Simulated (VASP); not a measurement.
Computed with PBE GGA, VASP's PBE PAW potentials (set 64) (plane waves; VASP 6.6.1).

VASP ran on this input.

KPOINTS:
```
Automatic mesh
0
Gamma
6 6 6
0 0 0
```

**POSCAR**
```
Mg2Ge
1
    0.0000000000     3.1842950000     3.1842950000
    3.1842950000     0.0000000000     3.1842950000
    3.1842950000     3.1842950000     0.0000000000
Mg Ge
2 1
Direct
  0.7458980000   0.7548440000   0.7459280000
  0.2541230000   0.2511520000   0.2511690000
 -0.0000200000  -0.0059960000   0.0029030000
```

**INCAR**
```
# general
SYSTEM =Mg2Ge
PREC   =Accurate
ENCUT  =300   # plane-wave cut-off (eV)
LREAL  =.FALSE.
LASPH  =.TRUE.   # aspherical one-centre terms

# electronic loop
EDIFF  =1E-6
NELM   =100   # most electronic steps
ALGO   =Normal
LMAXMIX=4   # l cut-off of mixed one-centre charges

# smearing
ISMEAR =-1   # Fermi-Dirac
SIGMA  =0.1   # width (eV)

# functional
GGA    =PE   # PBE

# ions
ISIF   =2

# output
LWAVE  =.FALSE.
LCHARG =.FALSE.
```

POTCAR, in this order: Mg Ge_d (PBE.64 set). Program: vasp_std.

Output

OSZICAR:
```
       N       E                     dE             d eps       ncg     rms          rms(c)
DAV:   1     0.659543918387E+02    0.65954E+02   -0.69841E+03  3002   0.168E+03
DAV:   2    -0.111016597301E+01   -0.67065E+02   -0.65274E+02  3067   0.322E+02
DAV:   3    -0.863420199400E+01   -0.75240E+01   -0.74225E+01  3602   0.837E+01
DAV:   4    -0.880581926746E+01   -0.17162E+00   -0.17159E+00  3297   0.134E+01
DAV:   5    -0.880943584478E+01   -0.36166E-02   -0.36164E-02  3748   0.200E+00    0.328E+00
DAV:   6    -0.840665398203E+01    0.40278E+00   -0.56524E-01  3632   0.410E+00    0.172E+00
DAV:   7    -0.832431185530E+01    0.82342E-01   -0.28378E-01  3582   0.362E+00    0.537E-01
DAV:   8    -0.832496072513E+01   -0.64887E-03   -0.18342E-02  3562   0.220E+00    0.123E-01
DAV:   9    -0.832485552567E+01    0.10520E-03   -0.13747E-03  3662   0.637E-01    0.310E-02
DAV:  10    -0.832486392145E+01   -0.83958E-05   -0.12902E-04  3182   0.103E-01    0.114E-02
DAV:  11    -0.832486774752E+01   -0.38261E-05   -0.17080E-05  3437   0.551E-02    0.510E-03
DAV:  12    -0.832486752018E+01    0.22734E-06   -0.51004E-06  3637   0.228E-02
   1 F= -.83248675E+01 E0= -.83211133E+01  d E =-.750852E-02
```

**OUTCAR**
```
------------------------ aborting loop because EDIFF is reached ----------------------------------------
  FORCE on cell =-STRESS in cart. coord.  units (eV):
  Direction    XX          YY          ZZ          XY          YZ          ZX
  --------------------------------------------------------------------------------------
  Total        0.2184433      0.2316305      0.2156087     -0.0310593     -0.0169618     -0.0730089
  in kB        5.4197525      5.7469374      5.3494240     -0.7706053     -0.4208347     -1.8114090
  external PRESSURE =       5.5053713 kB  Pullay stress =       0.0000000 kB
  volume of cell :       64.58
      direct lattice vectors                 reciprocal lattice vectors
     0.000000000  3.184295000  3.184295000    -0.157020628  0.157020628  0.157020628
     3.184295000  0.000000000  3.184295000     0.157020628 -0.157020628  0.157020628
     3.184295000  3.184295000  0.000000000     0.157020628  0.157020628 -0.157020628
  FREE ENERGIE OF THE ION-ELECTRON SYSTEM (eV)
  ---------------------------------------------------
  free  energy   TOTEN  =        -8.3248675202 eV

  energy  without entropy=       -8.3173589989  energy(sigma->0) =       -8.32111326
```
(Selected blocks of OUTCAR.)

At this cut-off the stress carries a Pulay error, which pulls relaxed volumes low.

The structure comes from a computed database's Mg2Ge entry; how it stands against other phases isn't given here. The cell was not relaxed at this level, atoms are displaced from their ideal sites.
